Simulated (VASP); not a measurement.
# Li3TeI (R-3m) in VASP: single point with PBE

Aim: the single point of Li3TeI with PBE.

All numbers are computed with VASP 6.6.1; they aren't measurements. Logs are shortened: lines on timing, memory, paths and dates and some standing lists are left out, and cuts for length are marked.

### 1 The cell of the first run

Symmetry: R-3m, No. 166, trigonal system. The conventional cell has a = 7.423 Å, b = 7.423 Å, c = 9.228 Å, α = 90.00°, β = 90.00°, γ = 120.00°. I (site symmetry -3m) has 12 Li at 3.71 to 3.75 Å as nearest neighbours. Around Te (site symmetry -3m) lie 6 Li at 2.64 Å. Li (site symmetry 2/m) has 2 Te at 2.64 Å as nearest neighbours.

The cell was built by a generator and needn't be a form met in nature.

### 2 Single point, PBE (strain trig of +0.005)

INCAR reads:

```
SYSTEM = Li3TeI
PREC     = Accurate       ! precision mode
ENCUT    = 520            ! plane-wave cutoff, eV
EDIFF    = 1E-7           ! SCF threshold, eV
ISMEAR   = 0              ! smearing method
SIGMA    = 0.01           ! smearing width, eV
LREAL    = .FALSE.        ! projectors in reciprocal space
LASPH    = .TRUE.         ! aspherical terms in the spheres
NELM     = 100            ! most SCF steps
ALGO     = Normal         ! electronic algorithm
ISIF     = 2              ! what is computed and relaxed
LWAVE    = .FALSE.        ! write WAVECAR
LCHARG   = .FALSE.        ! write CHGCAR
GGA      = PE             ! functional
NBANDS   = 19             ! bands
```

KPOINTS reads:

```
Automatic mesh
0
G
  4 4 4
  0 0 0
```

POSCAR reads:

```
Li3TeI
1.0
    5.2749972275      0.0263749861      0.0263749861
    0.0263749861      5.2749972275      0.0263749861
    0.0263749861      0.0263749861      5.2749972275
I Te Li
1 1 3
Direct
    0.0000000000      0.0000000000      0.0000000000
    0.5000000000      0.5000000000      0.5000000000
    0.5000000000      0.5000000000      0.0000000000
    0.5000000000      0.0000000000      0.5000000000
    0.0000000000      0.5000000000      0.5000000000
```

Potentials or basis: VASP PAW PBE potentials, release 64 (I, Te, Li_sv).

Command:

```sh
$ cat potpaw_PBE.64/I/POTCAR potpaw_PBE.64/Te/POTCAR potpaw_PBE.64/Li_sv/POTCAR > POTCAR
$ mpirun -np 1 vasp_std > vasp.out
```

OUTCAR:

```text
SYSTEM = Li3TeI
   PREC = Accurate
   ENCUT = 520
   EDIFF = 1E-7
   ISMEAR = 0
   LREAL = .FALSE.
   LASPH = .TRUE.
   NELM = 100
   ISIF = 2
   GGA = PE

 ion  position               nearest neighbor table
   1  0.000  0.000  0.000-
   2  0.500  0.500  0.500-   4 2.64   5 2.64   4 2.64   5 2.64   3 2.64   3 2.64
   3  0.500  0.500  0.000-   2 2.64   2 2.64
   4  0.500  0.000  0.500-   2 2.64   2 2.64
   5  0.000  0.500  0.500-   2 2.64   2 2.64

  LATTYP: Found a trigonal (rhomboedric) cell.
 ALAT       =     5.2751291008
 COS(alpha) =     0.0100244988

  Lattice vectors:

 A1 = (   5.2749972275,   0.0263749861,   0.0263749861)
 A2 = (   0.0263749861,   5.2749972275,   0.0263749861)
 A3 = (   0.0263749861,   0.0263749861,   5.2749972275)

Analysis of symmetry for initial positions (statically):
=====================================================================
 Subroutine PRICEL returns:
 Original cell was already a primitive cell.

 Routine SETGRP: Setting up the symmetry group for a
 trigonal (rhombohedral) supercell.

 Subroutine GETGRP returns: Found 12 space group operations
 (whereof 12 operations were pure point group operations)
 out of a pool of 12 trial point group operations.

The static configuration has the point symmetry D_3d.

Analysis of symmetry for dynamics (positions and initial velocities):
=====================================================================
 Subroutine PRICEL returns:
 Original cell was already a primitive cell.

 Routine SETGRP: Setting up the symmetry group for a
 trigonal (rhombohedral) supercell.

 Subroutine GETGRP returns: Found 12 space group operations
 (whereof 12 operations were pure point group operations)
 out of a pool of 12 trial point group operations.

The dynamic configuration has the point symmetry D_3d.

 Subroutine INISYM returns: Found 12 space group operations
 (whereof 12 operations are pure point group operations),
 and found     1 'primitive' translations

----------------------------------------------------------------------------------------

                                     Primitive cell

  volume of cell :     146.7690

[... 80 lines left out ...]
   ENCUT  =  520.0 eV  38.22 Ry    6.18 a.u.   9.81  9.81  9.81*2*pi/ulx,y,z
   NELM   =    100;   NELMIN=  2; NELMDL= -5     # of ELM steps
   EDIFF  = 0.1E-06   stopping-criterion for ELM
   LREAL  =      F    real-space projection
   EDIFFG = 0.1E-05   stopping-criterion for IOM
   NSW    =      0    number of steps for IOM
   IBRION =     -1    ionic relax: 0-MD 1-quasi-New 2-CG
   NFREE  =      0    steps in history (QN), initial steepest desc. (CG)
   ISIF   =      2    stress and relaxation
   ISYM   =      2    0-nonsym 1-usesym 2-fastsym
   POTIM  = 0.5000    time-step for ionic-motion
   TEBEG  =    0.0;   TEEND  =   0.0 temperature during run
   PSTRESS=    0.0 pullay stress
   NELECT =      22.0000    total number of electrons
   NUPDOWN=      -1.0000    fix difference up-down
   EMIN   =  10.00;   EMAX   =-10.00  energy-range for DOS
   EFERMI =   0.00;   METHOD = LEGACY
   ISMEAR =     0;   SIGMA  =   0.01  broadening in eV -4-tet -1-fermi 0-gaus
   EFERMI_NEDOS =   21; number of points for ismear=-14 and -15
   IALGO  =     38    algorithm
   IMIX   =      4    mixing-type and parameters
     AMIX     =   0.40;   BMIX     =  1.00
     AMIX_MAG =   1.60;   BMIX_MAG =  1.00
  volume/ion in A,a.u.               =      29.35       198.09
  Fermi-wavevector in a.u.,A,eV,Ry     =   0.869636  1.643374 10.289640  0.756267
  Thomas-Fermi vector in A             =   1.988487
   LORBIT       =      0    0 simple, 1 ext, 2 COOP (PROOUT), +10 PAW based schemes
   GGA     = PE    functional components
   LHFCALC =     F    Hartree Fock is set to
   AEXX    =    0.0000 exact exchange contribution
   IVDW    =     0    specifies the selected vdW correction
   LEPSILON=     F    determine dielectric tensor
   LRPA    =     F    only Hartree local field effects (RPA)
 non-spin polarized calculation
 Gauss-broadening in eV      SIGMA  =   0.01
  energy-cutoff  :      520.00
  volume of cell :      146.77
 maximum number of plane-waves:      3972
   NGX = 19   NGY = 19   NGZ = 19

 number of electron      21.9999964 magnetization

 Free energy of the ion-electron system (eV)
  ---------------------------------------------------
  ext. energy  EPLUGINS =         0.00000000
  ---------------------------------------------------
  free energy    TOTEN  =       -15.13887652 eV

  energy without entropy =      -15.13887652  energy(sigma->0) =      -15.13887652

 E-fermi :   1.0987     XC(G=0):  -7.3361

 val. band max:        0.9515360356   @ k =   0.5000   0.5000   0.0000
 cond. band min:       3.9893614277   @ k =   0.0000   0.0000   0.0000
 fundamental gap:      3.0378253921
 Fermi energy:         1.0987391897

 k-point     1 :       0.0000    0.0000    0.0000
  band No.  band energies     occupation
      1     -44.6149      2.00000
      2     -44.6131      2.00000
      3     -44.6131      2.00000
      4      -9.9662      2.00000
      5      -8.2505      2.00000
      6      -0.7392      2.00000
[... 263 lines left out ...]
      6      -0.5064      2.00000
[... 11 lines left out ...]
     18       8.2569      0.00000
     19       8.2569      0.00000

------------------------ aborting loop because EDIFF is reached ----------------------------------------

  FORCE on cell =-STRESS in cart. coord.  units (eV):
  Direction    XX          YY          ZZ          XY          YZ          ZX
  --------------------------------------------------------------------------------------
  -------------------------------------------------------------------------------------
  Total        0.0028285      0.0028285      0.0028285     -0.0572701     -0.0572701     -0.0572701
  in kB        0.0308767      0.0308767      0.0308767     -0.6251791     -0.6251791     -0.6251791
  external PRESSURE =       0.0308767 kB  Pullay stress =       0.0000000 kB

 VOLUME and BASIS-vectors are now :
 -----------------------------------------------------------------------------
  energy-cutoff  :      520.00
  volume of cell :      146.77
      direct lattice vectors                 reciprocal lattice vectors
     5.274997228  0.026374986  0.026374986     0.189582991 -0.000943199 -0.000943199
     0.026374986  5.274997228  0.026374986    -0.000943199  0.189582991 -0.000943199
     0.026374986  0.026374986  5.274997228    -0.000943199 -0.000943199  0.189582991

 POSITION                                       TOTAL-FORCE (eV/Angst)
 -----------------------------------------------------------------------------------
      0.00000      0.00000      0.00000         0.000000     -0.000000      0.000000
      2.66387      2.66387      2.66387         0.000000     -0.000000      0.000000
      2.65069      2.65069      0.02637        -0.000000      0.000000      0.000000
      2.65069      0.02637      2.65069         0.000000      0.000000      0.000000
      0.02637      2.65069      2.65069        -0.000000     -0.000000      0.000000
 -----------------------------------------------------------------------------------
    total drift:                                0.000000      0.000000     -0.000000

  FREE ENERGIE OF THE ION-ELECTRON SYSTEM (eV)
  ---------------------------------------------------
  free  energy   TOTEN  =       -15.1388765195 eV

  energy  without entropy=      -15.1388765195  energy(sigma->0) =      -15.13887652
```

stdout:

```text
POSCAR found type information on POSCAR I TeLi
 POSCAR found :  3 types and       5 ions
 scaLAPACK will be used
 LDA part: xc-table for (Slater+PW92), standard interpolation
 POSCAR, INCAR and KPOINTS ok, starting setup
 FFT: planning ... GRIDC
 FFT: planning ... GRID_SOFT
 FFT: planning ... GRID
 WAVECAR not read
 entering main loop
```

Run time: 28 s. Hardware: 1 thread of Intel Xeon Platinum 8488C (Sapphire Rapids), shared host; peak memory 0.25 GiB.

What came out:

* Free energy: -15.1389 eV
* Band gap on the k mesh: 3.04 eV, indirect (least direct gap 3.06 eV)

Caveat: the cutoff is under 1.25 times the usual one of these potentials, so pressure, stress and relaxed cells hold a basis-set (Pulay) error; spin-orbit coupling is left out, which moves the levels of the heavy elements. A k mesh can miss the band edges.
